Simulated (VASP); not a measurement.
**From one sheet to two: 2H-WTe2 monolayer**

Aim: relax 2H-WTe2 monolayer, place its levels against the vacuum, then find how two sheets stack and bind.

Program: VASP 6.6.1. Level of theory: PBE with D3(BJ), no spin polarisation; plane waves and PAW (W, Te), in the first sound run; inputs show where later runs differ. Results are calculated unless marked as measured.

Most raw output is cut from this account.

**1. Starting point**

The cell holds 3 atoms: 1 W and 2 Te. Its edges and angles: a = 3.550 Å, b = 3.550 Å, c = 22.000 Å, α = 90.0°, β = 90.0°, γ = 120.0°. Vacuum lies along c.

Structure file:

```xyz
3
Lattice="3.5500 0.0000 0.0000 -1.7750 3.0744 0.0000 0.0000 0.0000 22.0000" Properties=species:S:1:pos:R:3
W     0.0000    2.0496   11.0000
Te    1.7750    1.0248    9.1950
Te    1.7750    1.0248   12.8050
```

**2. Relaxing the monolayer**

The sheet's cell relaxes in its plane with the atoms, while the vacuum is kept.

Input file INCAR:

```
SYSTEM = Te2W
PREC = Normal
ENCUT = 350
EDIFF = 1E-06
NELM = 120
ISMEAR = 0
SIGMA = 0.03
LREAL = .FALSE.
ALGO = Normal
GGA = PE
IVDW = 12
NBANDS = 15
LASPH = .TRUE.
LORBIT = 11
LWAVE = .FALSE.
LCHARG = .FALSE.
KPAR = 4
IBRION = 2
NSW = 50
ISIF = 3
EDIFFG = -0.015
POTIM = 0.4
IDIPOL = 3
LDIPOL = .TRUE.
DIPOL = 0.5 0.5 0.5
LATTICE_CONSTRAINTS = .TRUE. .TRUE. .FALSE.
```

Input file POSCAR:

```
Te2W
1.0
    3.5500000000      0.0000000000      0.0000000000
   -1.7750000000      3.0743901834      0.0000000000
    0.0000000000      0.0000000000     22.0000000000
W Te
1 2
Direct
    0.3333333333      0.6666666667      0.5000000000
    0.6666666667      0.3333333333      0.4179545455
    0.6666666667      0.3333333333      0.5820454545
```

Input file KPOINTS:

```
Automatic mesh
0
Gamma
12 12 1
0 0 0
```

PAW data sets: W and Te (PBE family, release 64).

Run with:

```console
mpirun -np 4 vasp_std
```

It took 30 s on 4 MPI ranks of AMD EPYC 7R43, shared host; peak memory 0.71 GiB; 1.9 min of CPU time.

This run has no spin polarisation, although W can carry a moment. The gap is read on the k-mesh alone, so it is an upper bound where the band edges lie off the mesh. The data set W keeps the semicore shell frozen, which is cheaper and a little less accurate. The run keeps the 12 symmetry operations of its start, so it cannot find a distortion of lower symmetry.

The steps of the relaxation:

| step | energy less that of the first step (eV) | largest force (eV/Å) | pressure (GPa) | volume (Å³) |
| --- | --- | --- | --- | --- |
| 1 | 0.0000 | 0.0254 | -0.49 | 240.11 |
| 2 | -0.0089 | 0.2741 | 0.38 | 233.81 |
| 3 | -0.0102 | 0.1931 | 0.14 | 235.45 |
| 4 | -0.0124 | 0.1193 | 0.09 | 234.74 |
| 5 | -0.0137 | 0.0047 | -0.01 | 233.54 |

| cell as run | before | after | change |
| --- | --- | --- | --- |
| a (Å) | 3.550 | 3.501 | -1.4 % |
| b (Å) | 3.550 | 3.501 | -1.4 % |

The atoms that moved most (Å, along periodic axes as changes of fractional coordinates times the final cell, across vacuum about the mean position):

| atom | dx | dy | dz | length |
| --- | --- | --- | --- | --- |
| Te3 | 0.000 | 0.000 | 0.018 | 0.018 |
| Te2 | 0.000 | 0.000 | -0.018 | 0.018 |

The relaxed structure:

```xyz
3
Lattice="3.5011 0.0000 0.0000 -1.7505 3.0320 0.0000 0.0000 0.0000 22.0000" Properties=species:S:1:pos:R:3
W     0.0000    2.0214   11.0000
Te    1.7505    1.0107    9.1769
Te    1.7505    1.0107   12.8231
```

This step gave:

* electronic cycles: 48
* electrons: 18
* free energy (TOTEN): -20.64 eV
* Fermi energy: -0.6811 eV
* metallic: no
* dipole moment: 0, 0, 0 e·Å
* gap on the k-mesh: 1.208 eV
* least direct gap on the k-mesh: 1.208 eV

The run ended after 5 ionic steps, 0.014 eV below its first step, once forces and stress met EDIFFG = -0.015.

**3. A second relaxation**

The plane waves were chosen for the start cell, so the relaxation is repeated from its end.

INCAR: that of step 2 with these lines changed.

```diff
@@ -18,3 +18,3 @@
 IBRION = 2
-NSW = 50
+NSW = 30
 ISIF = 3
```

Input file POSCAR:

```
Te2W
1.0
    3.5010827409      0.0000000000      0.0000000000
   -1.7505413705      3.0320265944      0.0000000000
    0.0000000000      0.0000000000     22.0000000000
W Te
1 2
Direct
    0.3333333333      0.6666666667      0.5000000000
    0.6666666667      0.3333333333      0.4171321142
    0.6666666667      0.3333333333      0.5828678858
```

KPOINTS is that of step 2.

Run with:

```console
mpirun -np 4 vasp_std
```

The job ended after 13 s (4 MPI ranks; peak memory 0.68 GiB; 50 s of CPU time).

Little changed from the start: no atom moved by 0.005 Å and no cell edge by 0.1 %.

This step gave:

| Quantity | Value |
| --- | --- |
| electronic cycles | 20 |
| Fermi energy | -0.6775 eV |

The start already met the threshold, so nothing moved.

**4. Vacuum level and density of states**

A static run writes the electrostatic potential without exchange and correlation (LVHAR), which is flat in the vacuum and gives the level to count from. The dipole correction cancels the field that unlike faces would set up across the vacuum.

Input file INCAR:

```
SYSTEM = Te2W
PREC = Normal
ENCUT = 350
EDIFF = 1E-06
NELM = 120
ISMEAR = 0
SIGMA = 0.03
LREAL = .FALSE.
ALGO = Fast
GGA = PE
IVDW = 12
NBANDS = 15
LASPH = .TRUE.
LORBIT = 11
LWAVE = .FALSE.
LCHARG = .TRUE.
IDIPOL = 3
LDIPOL = .TRUE.
DIPOL = 0.5 0.5 0.5
LVHAR = .TRUE.
LVACPOTAV = .TRUE.
NEDOS = 1500
LELF = .TRUE.
```

POSCAR is that of step 3.

KPOINTS is that of step 3.

Input file KPOINTS_OPT:

```
Line mode
14
Line-mode
Reciprocal
  0.00000000   0.00000000   0.00000000 GAMMA
  0.50000000   0.00000000   0.00000000 M

  0.50000000   0.00000000   0.00000000 M
  0.33333333   0.33333333   0.00000000 K

  0.33333333   0.33333333   0.00000000 K
  0.00000000   0.00000000   0.00000000 GAMMA
```

Run with:

```console
mpirun -np 4 vasp_std
```

Wall time 26 s (4 MPI ranks); peak memory 0.49 GiB; 99 s of CPU time.

This step gave:

```yaml
electronic_cycles: 30
fermi_energy: -0.7233 eV
least_gap_on_mesh_and_path: 1.208 eV
least_direct_gap_on_mesh_and_path: 1.208 eV
vacuum_levels: 3.794, 3.794 eV
ionisation_potentials_of_the_upper_and_lower_face: 4.655, 4.655 eV
electron_affinities_of_the_upper_and_lower_face: 3.447, 3.447 eV
```

The electronic bands at the labelled points (eV, zero at the valence-band top; v1 is the highest filled band, c1 the lowest empty one):

| point | v4 | v3 | v2 | v1 | c1 | c2 | c3 | c4 |
| --- | --- | --- | --- | --- | --- | --- | --- | --- |
| Γ | -1.76 | -0.83 | -0.83 | -0.65 | 3.23 | 3.23 | 3.50 | 3.50 |
| 0.54 of the way | -1.85 | -1.54 | -1.04 | -0.99 | 1.54 | 2.23 | 2.53 | 3.85 |
| M | -2.44 | -1.90 | -1.02 | -0.41 | 1.85 | 2.11 | 2.99 | 3.46 |
| 0.54 of the way | -2.99 | -2.62 | -1.87 | -0.28 | 1.66 | 2.44 | 2.51 | 3.65 |
| K | -3.31 | -3.19 | -1.95 | 0.00 | 1.21 | 2.00 | 2.93 | 4.19 |
| 0.54 of the way | -2.53 | -1.57 | -1.01 | -0.66 | 1.41 | 2.07 | 2.18 | 3.75 |
| Γ | -1.76 | -0.83 | -0.83 | -0.65 | 3.23 | 3.23 | 3.50 | 3.50 |

Of the projections kept (W, Te), the largest for each band there; the rest of the weight can lie on other orbitals:

| point | v4 | v3 | v2 | v1 | c1 | c2 | c3 | c4 |
| --- | --- | --- | --- | --- | --- | --- | --- | --- |
| Γ | W 0.79 | W 0.76 | W 0.76 | W 0.87 | Te 0.71 | Te 0.71 | Te 0.69 | Te 0.69 |
| M | W 0.63 | Te 0.61 | W 0.75 | Te 0.78 | W 0.97 | W 0.92 | W 0.81 | W 0.57 |
| K | Te 0.80 | Te 0.60 | Te 0.55 | W 0.86 | W 0.97 | W 0.77 | W 0.83 | W 0.64 |
| Γ | W 0.79 | W 0.76 | W 0.76 | W 0.87 | Te 0.71 | Te 0.71 | Te 0.69 | Te 0.69 |

Zero at the Fermi level. Planar average of the electrostatic potential against height:

height (Å), planar average of the electrostatic potential (eV) and a bar from the least value:
```
      0.0        4.5 ##############################
      0.5        4.5 ##############################
      1.0        4.5 ##############################
      1.5        4.5 ##############################
      2.0        4.5 ##############################
      2.5        4.5 ##############################
      3.0        4.5 ##############################
      3.5        4.5 ##############################
      4.0        4.5 ##############################
      4.5        4.5 ##############################
      5.0        4.5 ##############################
      5.5        4.5 ##############################
      6.0        4.5 ##############################
      6.5        4.5 ##############################
      7.0        4.4 ##############################
      7.5        3.9 #############################
      8.0        2.0 ###########################
      8.5       -6.5 ###############
      9.0      -17.8 
      9.5      -16.0 ##
     10.0       -5.8 ################
     10.5       -5.6 ################
     11.0       -7.4 ##############
     11.5       -5.6 ################
     12.0       -5.8 ################
     12.5      -16.0 ##
     13.0      -17.8 
     13.5       -6.5 ###############
     14.0        2.0 ###########################
     14.5        3.9 #############################
     15.0        4.4 ##############################
     15.5        4.5 ##############################
     16.0        4.5 ##############################
     16.5        4.5 ##############################
     17.0        4.5 ##############################
     17.5        4.5 ##############################
     18.0        4.5 ##############################
     18.5        4.5 ##############################
     19.0        4.5 ##############################
     19.5        4.5 ##############################
     20.0        4.5 ##############################
     20.5        4.5 ##############################
     21.0        4.5 ##############################
     21.5        4.5 ##############################
```

Density of states in the PAW spheres, an atom over height of the layer and energy from the Fermi level.

Values in states/eV, 22 rows by 3 columns, each cell a mean:
```
0.00 0.00 0.00
0.00 0.04 0.00
0.19 0.89 0.19
0.35 1.67 0.35
0.30 0.97 0.30
0.59 1.44 0.59
0.64 1.25 0.64
0.34 0.75 0.34
0.39 0.97 0.39
0.45 0.83 0.45
0.36 0.60 0.36
0.52 0.83 0.52
0.22 0.30 0.22
0.37 0.55 0.37
0.36 0.54 0.36
0.28 0.47 0.28
0.13 0.21 0.13
0.05 0.08 0.05
0.00 0.00 0.00
0.00 0.00 0.00
0.00 0.00 0.00
0.00 0.00 0.00
```
Columns: height of the layer (Å) from 9.2 to 12.8; rows upwards: energy from the Fermi level (eV) from -7.9 to 0.5.

ELF in the ca plane at fractional y = 0.333, with atoms of Te within 0.2 Å of it. It is the smooth field of the valence electrons, not physical close to the nuclei.

Values, 5 rows by 16 columns, each cell a mean:
```
0.00 0.00 0.02 0.03 0.13 0.64 0.88 0.77 0.54 0.41 0.76 0.86 0.76 0.23 0.02 0.00
0.00 0.00 0.00 0.06 0.26 0.81 0.90 0.61 0.51 0.39 0.62 0.83 0.88 0.40 0.06 0.00
0.00 0.00 0.00 0.04 0.20 0.64 0.88 0.77 0.53 0.41 0.75 0.86 0.76 0.29 0.04 0.00
0.00 0.00 0.00 0.00 0.03 0.14 0.39 0.50 0.29 0.24 0.48 0.44 0.20 0.03 0.01 0.00
0.00 0.00 0.00 0.01 0.01 0.12 0.37 0.49 0.28 0.24 0.47 0.42 0.18 0.02 0.00 0.00
```
Columns run along c (16.0 Å, from fractional 0.09 to 0.82 of the cell), rows up along a (3.5 Å). Atoms in or near the plane, at fractional coordinates: Te at (0.42, 0.67), Te at (0.58, 0.67).

Valence density in the ca plane at fractional y = 0.333, with atoms of Te within 0.2 Å of it. It is the smooth field of the valence electrons, not physical close to the nuclei.

Ten even steps from '0' (-0.26 e/Å³) to '9' (0.54 e/Å³), each cell a mean:
```
33333333333333334689998666689998643333333333
33333333333333345897699755799669954333333333
33333333333333346970069755796007964333333333
33333333333333346983279755797338964333333333
33333333333333345799898766689999754333333333
33333333333333334568887666678887543333333333
33333333333333333445566677666554433333333333
33333333333333333445555677655554433333333333
33333333333333333456666666666665433333333333
```
Columns run along c (16.0 Å, from fractional 0.09 to 0.82 of the cell), rows up along a (3.5 Å). Atoms in or near the plane, at fractional coordinates: Te at (0.42, 0.67), Te at (0.58, 0.67).

The map of layer states is cut here 0.5 eV above the Fermi level, so it leaves out the states above that.

The vacuum level lies 4.65 eV above the highest filled level at the upper face; both faces agree, as the slab has next to no dipole.

The program found no field-free point at its default tolerance, but its printed level agrees with the flat part of the planar average.

**5. The slab in a field, field -0.1**

A field across the slab, with the atoms held, gives the electronic response: the dipole changes linearly with the field, and the energy has a linear term from the slab's own dipole and a quadratic one from its polarisability.

INCAR: that of step 4 with these lines changed.

```diff
@@ -15,3 +15,4 @@
 LWAVE = .FALSE.
-LCHARG = .TRUE.
+LCHARG = .FALSE.
+KPAR = 4
 IDIPOL = 3
@@ -19,5 +20,2 @@
 DIPOL = 0.5 0.5 0.5
-LVHAR = .TRUE.
-LVACPOTAV = .TRUE.
-NEDOS = 1500
-LELF = .TRUE.
+EFIELD = -0.1
```

POSCAR is that of step 4.

KPOINTS is that of step 4.

Run with:

```console
mpirun -np 4 vasp_std
```

Run time: 19 s. Hardware: 4 MPI ranks; peak memory 0.66 GiB.

Numbers from this step:

| Property | Result |
| --- | --- |
| electronic cycles | 26 |
| Fermi energy | -0.6787 eV |
| dipole moment | 0, 0, -0.03707 e·Å |

VASP counts the dipole in electrons times Å, so a positive number points the physical dipole along −c. A positive EFIELD is likewise a physical field along −c.

Energy at zero smearing: -20.63861 eV.

**6. The slab in a field, field 0.1**

INCAR: that of step 5 with these lines changed.

```diff
@@ -20,2 +20,2 @@
 DIPOL = 0.5 0.5 0.5
-EFIELD = -0.1
+EFIELD = 0.1
```

POSCAR is that of step 5.

KPOINTS is that of step 5.

Run with:

```console
mpirun -np 4 vasp_std
```

Elapsed: 21 s, on 4 MPI ranks; peak memory 0.66 GiB; 78 s of CPU time.

Numbers from this step:

* dipole moment: 0, 0, 0.03707 e·Å

Energy at zero smearing: -20.63861 eV.

**7. With spin-orbit coupling**

This step: PBE with D3(BJ), spin-orbit coupling, no spin polarisation; plane waves and PAW (W, Te) (VASP 6.6.1).

For heavy elements spin-orbit coupling shifts the highest filled levels.

INCAR: that of step 6 with these lines changed.

```diff
@@ -11,5 +11,9 @@
 IVDW = 12
-NBANDS = 15
+LNONCOLLINEAR = .TRUE.
+MAGMOM = 0 0 0 0 0 0 0 0 0
+NBANDS = 30
+GGA_COMPAT = .FALSE.
 LASPH = .TRUE.
-LORBIT = 11
+LSORBIT = .TRUE.
+LMAXMIX = 4
 LWAVE = .FALSE.
@@ -20,2 +24 @@
 DIPOL = 0.5 0.5 0.5
-EFIELD = 0.1
```

POSCAR is that of step 6.

KPOINTS is that of step 6.

KPOINTS_OPT is that of step 4.

Run with:

```console
mpirun -np 4 vasp_ncl
```

It took 1.9 min on 4 MPI ranks; peak memory 2 GiB; 7.6 min of CPU time.

Numbers from this step:

```yaml
electronic_cycles: 25
free_energy_toten: -21.00 eV
fermi_energy: -0.4631 eV
least_gap_on_mesh_and_path: 0.8858 eV
least_direct_gap_on_mesh_and_path: 0.8858 eV
dipole_moment: 0, 0, 0 e·Å
```

On-site spin-orbit energy by atom:

| atom | on-site spin-orbit energy (eV) |
| --- | --- |
| W1 | -0.342 |
| Te2 | -0.200 |
| Te3 | -0.200 |

The electronic bands at the labelled points (eV, zero at the valence-band top; v1 is the highest filled band, c1 the lowest empty one):

| point | v4 | v3 | v2 | v1 | c1 | c2 | c3 | c4 |
| --- | --- | --- | --- | --- | --- | --- | --- | --- |
| Γ | -0.86 | -0.86 | -0.72 | -0.72 | 2.62 | 2.62 | 2.99 | 2.99 |
| 0.54 of the way | -1.33 | -1.33 | -1.09 | -1.09 | 1.30 | 1.30 | 1.95 | 1.95 |
| M | -1.29 | -1.29 | -0.61 | -0.61 | 1.50 | 1.50 | 1.92 | 1.92 |
| 0.54 of the way | -2.12 | -2.12 | -0.71 | -0.33 | 1.30 | 1.48 | 1.93 | 2.21 |
| K | -2.27 | -2.19 | -0.47 | 0.00 | 0.89 | 0.95 | 1.77 | 1.79 |
| 0.54 of the way | -1.54 | -1.10 | -0.96 | -0.75 | 1.16 | 1.17 | 1.78 | 1.81 |
| Γ | -0.86 | -0.86 | -0.72 | -0.72 | 2.62 | 2.62 | 2.99 | 2.99 |

On this path the gap is direct, 0.89 eV, with the valence top at K and the conduction bottom at K.

**8. A rigid stacking**

This step: PBE with D3(BJ), no spin polarisation; plane waves and PAW (W, Te) (VASP 6.6.1).

System of this step: bilayer of 2H-WTe2 monolayer. The cell holds 6 atoms: 2 W and 4 Te. Cell: a = 3.501 Å, b = 3.501 Å, c = 27.392 Å, α = 90.0°, β = 90.0°, γ = 120.0°. upper sheet same orientation, shifted by (0.00, 0.00). Vacuum lies along c.

Two rigid sheets are set at a typed distance in several high-symmetry stackings, to find where to start. The upper sheet is shifted or turned in the plane and never flipped over.

Input file INCAR:

```
SYSTEM = Te2W
PREC = Normal
ENCUT = 350
EDIFF = 1E-05
NELM = 120
ISMEAR = 0
SIGMA = 0.03
LREAL = .FALSE.
ALGO = Fast
GGA = PE
IVDW = 12
NBANDS = 24
LASPH = .TRUE.
LORBIT = 11
LWAVE = .FALSE.
LCHARG = .FALSE.
KPAR = 4
IDIPOL = 3
LDIPOL = .TRUE.
DIPOL = 0.5 0.5 0.5
```

Input file POSCAR:

```
Te2W
1.0
    3.5010827409      0.0000000000      0.0000000000
   -1.7505413705      3.0320265944      0.0000000000
    0.0000000000      0.0000000000     27.3923739504
W Te
2 4
Direct
    0.3333333300      0.6666666700      0.3768601300
    0.3333333300      0.6666666700      0.6231398700
    0.6666666700      0.3333333300      0.3103053400
    0.6666666700      0.3333333300      0.4434149100
    0.6666666700      0.3333333300      0.5565850900
    0.6666666700      0.3333333300      0.6896946600
```

KPOINTS is that of step 7.

Run with:

```console
mpirun -np 4 vasp_std
```

Wall time 22 s (4 MPI ranks); peak memory 0.79 GiB.

Numbers from this step:

- electronic cycles: 20
- electrons: 36
- free energy (TOTEN): -41.02 eV
- Fermi energy: 1.996 eV
- gap on the k-mesh: 0.5944 eV
- least direct gap on the k-mesh: 1.109 eV

Force by atom:

| atom | x (eV/Å) | y (eV/Å) | z (eV/Å) | size |
| --- | --- | --- | --- | --- |
| W1 | 0.00 | 0.00 | -0.25 | 0.25 |
| W2 | 0.00 | 0.00 | 0.25 | 0.25 |
| Te3 | 0.00 | 0.00 | 0.00 | 0.00 |
| Te4 | 0.00 | 0.00 | -1.47 | 1.47 |
| Te5 | 0.00 | 0.00 | 1.47 | 1.47 |
| Te6 | 0.00 | 0.00 | 0.00 | 0.00 |

Energy at zero smearing: -41.02450 eV.

**9. A rigid stacking**

INCAR is that of step 8.

Input file POSCAR:

```
Te2W
1.0
    3.5010827409      0.0000000000      0.0000000000
   -1.7505413705      3.0320265944      0.0000000000
    0.0000000000      0.0000000000     27.3923739504
W Te
2 4
Direct
    0.3333333300      0.6666666700      0.3768601300
    0.6666666700      0.3333333300      0.6231398700
    0.6666666700      0.3333333300      0.3103053400
    0.6666666700      0.3333333300      0.4434149100
    0.0000000000      1.0000000000      0.5565850900
    0.0000000000      1.0000000000      0.6896946600
```

KPOINTS is that of step 8.

Run with:

```console
mpirun -np 4 vasp_std
```

Run time: 19 s. Hardware: 4 MPI ranks; peak memory 0.79 GiB; 72 s of CPU time.

Energy at zero smearing: -41.65043 eV.

**10. A rigid stacking**

INCAR is that of step 9.

POSCAR: that of step 9 with these lines changed.

```diff
@@ -12,3 +12,3 @@
     0.6666666700      0.3333333300      0.4434149100
-    0.0000000000      1.0000000000      0.5565850900
-    0.0000000000      1.0000000000      0.6896946600
+    0.3333333300      0.6666666700      0.5565850900
+    0.3333333300      0.6666666700      0.6896946600
```

KPOINTS is that of step 9.

Run with:

```console
mpirun -np 4 vasp_std
```

Wall time 21 s (4 MPI ranks); peak memory 0.77 GiB; 81 s of CPU time.

Energy at zero smearing: -41.67750 eV.

**11. A rigid stacking**

INCAR is that of step 10.

Input file POSCAR:

```
Te2W
1.0
    3.5010827409      0.0000000000      0.0000000000
   -1.7505413705      3.0320265944      0.0000000000
    0.0000000000      0.0000000000     27.3923739504
W Te
2 4
Direct
    0.3333333300      0.6666666700      0.3768601300
    0.0000000000      1.0000000000      0.6231398700
    0.6666666700      0.3333333300      0.3103053400
    0.6666666700      0.3333333300      0.4434149100
    0.6666666700      0.3333333300      0.5565850900
    0.6666666700      0.3333333300      0.6896946600
```

KPOINTS is that of step 10.

Run with:

```console
mpirun -np 4 vasp_std
```

Elapsed: 22 s, on 4 MPI ranks; peak memory 0.8 GiB.

Energy at zero smearing: -41.08737 eV.

**12. A rigid stacking**

INCAR is that of step 11.

Input file POSCAR:

```
Te2W
1.0
    3.5010827409      0.0000000000      0.0000000000
   -1.7505413705      3.0320265944      0.0000000000
    0.0000000000      0.0000000000     27.3923739504
W Te
2 4
Direct
    0.3333333300      0.6666666700      0.3768601300
    0.3333333300      0.6666666700      0.6231398700
    0.6666666700      0.3333333300      0.3103053400
    0.6666666700      0.3333333300      0.4434149100
    1.0000000000      0.0000000000      0.5565850900
    1.0000000000      0.0000000000      0.6896946600
```

KPOINTS is that of step 11.

Run with:

```console
mpirun -np 4 vasp_std
```

Elapsed: 19 s, on 4 MPI ranks; peak memory 0.79 GiB; 73 s of CPU time.

Energy at zero smearing: -41.57976 eV.

(Part 1 of 2 ends here.)

[Lines on the potential files, build, host, timing and source positions are cut from VASP's logs without a mark.]

[Logs are printed without paths, hosts, clocks, repeated set-up lines and the standing remarks that a program may print on its own settings, such as how far it seeks lower states.]

[Hosts, paths, dates, database ids (printed as entryN), source tags and the programs' standing remarks are cut or masked in the printed files.]

[Runs that stopped without an error message from VASP are left out.]

[In band tables of VASP the shares of atoms and orbitals are scaled to a sum of 1 inside the atoms' spheres.]
